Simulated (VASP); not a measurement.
# AsH₃: screened Coulomb integrals of an active space by constrained RPA

AsH₃, molecule in box, 4 atoms in the cell.

| Functional | Screened Coulomb integral, mean over all pairs of target states (eV) | Bare Coulomb integral, mean over all pairs (eV) | Screened exchange between different states, mean (eV) | Bare exchange between different states, mean (eV) | Time (s) |
|---|---|---|---|---|---|
| LDA | 6.00 | 7.49 | 0.12 | 0.17 | 273 |
| PBE | 5.98 | 7.45 | 0.11 | 0.15 | 259 |
| r2SCAN | 6.16 | 7.53 | 0.12 | 0.17 | 680 |
| PBE0 | 6.23 | 7.36 | 0.09 | 0.12 | 276 |
| HSE06 | 6.10 | 7.39 | 0.10 | 0.13 | 327 |

Limits: state 2 reaches far out, so the box's size bears on the integrals with it; the molecule sits in a small periodic box, and no larger one was tried.

## Input of the first row

INCAR.step1:
```
SYSTEM = AsH3
  ENCUT = 420
  PREC = Accurate
  ISMEAR = -1
  SIGMA = 0.02
  LASPH = .True.
  EDIFF = 1E-7
  GGA = CA
  ALGO = Normal
  NELM = 150
  LWAVE = .True.
  LCHARG = .False.
```

INCAR.step2, as INCAR.step1 but for:
```
- ALGO = Normal
- NELM = 150
+ ALGO = Exact
+ NELM = 1
+ NBANDS = 124
+ LOPTICS = .True.
```

INCAR.step3:
```
SYSTEM = AsH3
  ENCUT = 420
  PREC = Accurate
  ISMEAR = -1
  SIGMA = 0.02
  LASPH = .True.
  GGA = CA
  ALGO = CRPA
  NBANDS = 124
  ENCUTGW = 90
  PRECFOCK = Fast
  LOCALIZED_BASIS = BLOCH
  LWAVE = .False.
  LCHARG = .False.
  NCRPA_BANDS = 4 5
  NTARGET_STATES = 4 5
```

KPOINTS:
```
k-points
0
Gamma
  1 1 1
```

POSCAR:
```
AsH3
1.0
    7.0000000000      0.0000000000      0.0000000000
    0.0000000000      6.3400000000      0.0000000000
    0.0000000000      0.0000000000      6.8300000000
As H
1 3
Direct
    0.4787500100      0.5828391300      0.4284846200
    0.5595643000      0.6053470000      0.6342532900
    0.3570071400      0.3946530000      0.4880893000
    0.6429928600      0.4408675000      0.3657467100
```

Commands (each step's output is kept before the next begins):
```
cat potpaw_LDA.64/As_GW/POTCAR potpaw_LDA.64/H_GW/POTCAR > POTCAR
cp INCAR.step1 INCAR
mpirun -np 4 vasp_std > vasp.out
cp INCAR.step2 INCAR
mpirun -np 4 vasp_std > vasp.out
cp INCAR.step3 INCAR
mpirun -np 4 vasp_std > vasp.out
```

Changes of the last row against the first:
```
(all steps)
- GGA = CA
+ GGA = PE
+ LHFCALC = True
+ HFSCREEN = 0.2
- cat potpaw_LDA.64/As_GW/POTCAR potpaw_LDA.64/H_GW/POTCAR > POTCAR
+ cat potpaw_PBE.64/As_GW/POTCAR potpaw_PBE.64/H_GW/POTCAR > POTCAR
```

VASP 6.6.1 took 273 s on 4 cores (Intel Xeon Platinum 8488C (Sapphire Rapids)), a shared host.
